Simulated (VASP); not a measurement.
A cell of NaI (rock salt) near equilibrium:

```xyz
2
Lattice="0.0000 3.1980 3.1980 3.1980 0.0000 3.1980 3.1980 3.1980 0.0000" Properties=species:S:1:pos:R:3 pbc="T T T"
Na     0.0000     0.0000     0.0000
I      3.1980     3.1980     3.1980
```

Computed with PBEsol GGA, VASP's PBE PAW potentials (set 64) (plane waves; VASP).

Unless said otherwise, spin-orbit coupling is left out, though it shifts the bands of the heavy elements here.

```csv
run,ΔE (meV/atom),σxx,σyy,σzz,"largest shear component, with its sign (GPa)",gap (eV)
as it is,0.0,0.07,0.07,0.07,0.00,3.60
after one change,0.0,0.07,0.07,0.07,-0.03,3.59
```
Stress is in GPa, positive when the cell is compressed; gaps are those on the k-mesh, and 0.00 means metallic.

### Question
Name the change that produced these shifts.
A) biaxial strain of -4.0 % in the xz plane
B) biaxial strain of +3.0 % in the xy plane
C) shear strain γ_yz = +0.5 %

### Answer
C, shear strain γ_yz = +0.5 %

The compound is NaI in the rock salt structure.
